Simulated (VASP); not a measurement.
## ErSc2Sb3: relaxation of cell and atoms with PBE

The system is ErSc2Sb3.

```
Er Sc Sb
1.0
     4.92157    0.00000    0.00000
     0.00000    4.92157    0.00000
     0.00000    0.00000    6.53411
Er Sc Sb
1 2 3
Cartesian
  0.0000 0.0000 0.0000
  0.0000 0.0000 4.4816
  0.0000 0.0000 2.0525
  2.4608 0.0000 3.2671
  0.0000 2.4608 3.2671
  2.4608 2.4608 3.2671
```

The cell was built from a structure type or drawn by symmetry, and may not be a known phase.

```
Program                : VASP 6.6.1
Task                   : relaxation of cell and atoms
Functional             : PBE
Potentials or basis    : VASP PAW PBE potentials, release 64 (Er_3, Sc_sv, Sb), 4f in core
Cutoff                 : 500 eV
k mesh                 : 3 × 3 × 3
Occupations            : gaussian, width 0.2 eV
Spin                   : no spin polarisation
Dipole correction      : no
Mended                 : yes
Further INCAR settings : ALGO = Normal; EDIFF = 1e-07; IBRION = 2; EDIFFG = -0.08; NSW = 36; ISIF = 3
```

- Relaxed volume: 47.58 Å³/atom
- Relaxed cell: a = 5.726 Å, b = 5.726 Å, c = 8.708 Å, α = 90.00°, β = 90.00°, γ = 90.00°
- Space group after relaxing (to 0.1 Å): P4/mmm (No. 123)
- Energy gained by relaxing: 1747.6 meV/atom
- Ionic steps: 10
- Pressure after relaxing: 0.0 GPa
- Largest force after relaxing: 0.024 eV/Å
- Band gap on the k mesh: zero (bands 23 and 24 overlap by 0.41 eV)

Forces in eV/Å, atoms in the order of the input:
```
Er   0.000  0.000  0.000
Sc   0.000  0.000 -0.024
Sc   0.000  0.000  0.024
Sb   0.000  0.000  0.000
Sb   0.000  0.000  0.000
Sb   0.000  0.000  0.000
```

Stress tensor (GPa, compression positive):
```
-0.13  0.00  0.00
 0.00 -0.13  0.00
 0.00  0.00  0.12
```

Step by step:
```csv
step,energy change (eV),largest force (eV/Å),pressure (GPa),volume (Å³)
1,0.0000,3.3554,42.91,158.27
2,-7.8820,0.9037,-4.08,381.46
3,-9.6701,2.0857,0.56,267.81
4,-9.6892,1.7892,-0.74,281.03
5,-9.6952,1.8982,-0.27,275.88
6,-10.3774,0.4501,-0.19,279.30
7,-10.4778,0.1595,0.50,280.88
8,-10.4792,0.1157,0.42,280.77
9,-10.4792,0.0906,0.38,280.71
10,-10.4854,0.0245,-0.04,285.49
```

Final structure:
```
Er Sc Sb
1.0
     5.72595    0.00000    0.00000
     0.00000    5.72595    0.00000
     0.00000    0.00000    8.70766
Er Sc Sb
1 2 3
Direct
  0.00000 0.00000 0.00000
  0.00000 0.00000 0.65102
  0.00000 0.00000 0.34898
  0.50000 0.00000 0.50000
  0.00000 0.50000 0.50000
  0.50000 0.50000 0.50000
```

Levels at points of the mesh, in eV from the Fermi level:
```tsv
k point	band 19	band 20	band 21	band 22	band 23	band 24	band 25	band 26
(0.00, 0.00, 0.00)	-1.61	-1.61	-1.20	-0.60	0.25	0.25	0.49	0.60
```

Wall time 5.4 min on 1 thread of AMD EPYC 7R13 Processor (Zen 3), with other jobs on the host, peak memory 0.23 GiB.

Caveat: the k points lie up to 0.37 Å⁻¹ apart in the final cell; the electronic state changed during the relaxation; the volume moved by over 15 % at a fixed basis, so the end points are rough; spin-orbit coupling is left out, which moves the levels of the heavy elements; the 4f electrons are frozen in the core, so they carry no moment and show no levels. Spin polarisation is off, so any magnetic state and its effect on volume and gap are missing.
